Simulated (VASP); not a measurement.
Level of theory: PBE GGA, VASP's PBE PAW potentials (set 64) (plane waves; VASP 6.6.1).

VASP ran on this input.

**KPOINTS**
```
Automatic mesh
0
gamma
10 10 10
0 0 0
```

INCAR:
```
# general
SYSTEM =TaC
PREC   =Accurate
ENCUT  =520
LREAL  =.False.
LASPH  =.True.

# electronic loop
EDIFF  =1E-6
NELM   =100
ALGO   =Normal
LMAXMIX=6

# smearing
ISMEAR =1
SIGMA  =0.1

# functional
GGA    =PE

# ions
ISIF   =2

# output
LWAVE  =.False.
LCHARG =.False.
```

File POSCAR:
```
TaC
1
    0.0000000000     2.2746000000     2.2746000000
    2.2746000000     0.0000000000     2.2746000000
    2.2746000000     2.2746000000     0.0000000000
Ta C
1 1
Direct
  0.0000000000   0.0000000000   0.0000000000
  0.5000000000   0.5000000000   0.5000000000
```

POTCAR, in this order: Ta_pv C (PBE.64 set). Program: vasp_std.

The run wrote:

### OSZICAR
```
       N       E                     dE             d eps       ncg     rms          rms(c)
DAV:   1     0.781827735237E+02    0.78183E+02   -0.82994E+03  1034   0.132E+03
DAV:   2    -0.220275354104E+02   -0.10021E+03   -0.96310E+02  1186   0.315E+02
DAV:   3    -0.255995645862E+02   -0.35720E+01   -0.34059E+01  1312   0.524E+01
DAV:   4    -0.256583316451E+02   -0.58767E-01   -0.58181E-01  1245   0.619E+00
DAV:   5    -0.256598268672E+02   -0.14952E-02   -0.14950E-02  1345   0.688E-01    0.224E+01
DAV:   6    -0.222602082978E+02    0.33996E+01   -0.17375E+01  1137   0.317E+01    0.834E+00
DAV:   7    -0.221906013344E+02    0.69607E-01   -0.39197E-01  1176   0.541E+00    0.522E+00
DAV:   8    -0.221662174592E+02    0.24384E-01   -0.95800E-02  1109   0.285E+00    0.442E-01
DAV:   9    -0.221641765079E+02    0.20410E-02   -0.19030E-02  1180   0.860E-01    0.215E-01
DAV:  10    -0.221637600344E+02    0.41647E-03   -0.25378E-03  1179   0.438E-01    0.270E-02
DAV:  11    -0.221637574527E+02    0.25817E-05   -0.62792E-05  1233   0.893E-02    0.187E-02
DAV:  12    -0.221637543654E+02    0.30873E-05   -0.10709E-05  1181   0.334E-02    0.997E-03
DAV:  13    -0.221637540271E+02    0.33827E-06   -0.65653E-07   574   0.960E-03
   1 F= -.22163754E+02 E0= -.22163901E+02  d E =0.442339E-03
```

OUTCAR:
```
------------------------ aborting loop because EDIFF is reached ----------------------------------------
  FORCE on cell =-STRESS in cart. coord.  units (eV):
  Direction    XX          YY          ZZ          XY          YZ          ZX
  --------------------------------------------------------------------------------------
  Total       -2.0423160     -2.0423160     -2.0423160      0.0000000      0.0000000     -0.0000000
  in kB     -139.0235679   -139.0235679   -139.0235679      0.0000000      0.0000000     -0.0000000
  external PRESSURE =    -139.0235679 kB  Pullay stress =       0.0000000 kB
  volume of cell :       23.54
      direct lattice vectors                 reciprocal lattice vectors
     0.000000000  2.274600000  2.274600000    -0.219818869  0.219818869  0.219818869
     2.274600000  0.000000000  2.274600000     0.219818869 -0.219818869  0.219818869
     2.274600000  2.274600000  0.000000000     0.219818869  0.219818869 -0.219818869
  FREE ENERGIE OF THE ION-ELECTRON SYSTEM (eV)
  ---------------------------------------------------
  free  energy   TOTEN  =       -22.1637540271 eV

  energy  without entropy=      -22.1641963658  energy(sigma->0) =      -22.16390147
```
(Selected blocks of OUTCAR.)

The compound is TaC in the rock salt structure. The cell was not relaxed at this level. The electron count is odd and the run is not spin-polarised, which forces a metal.
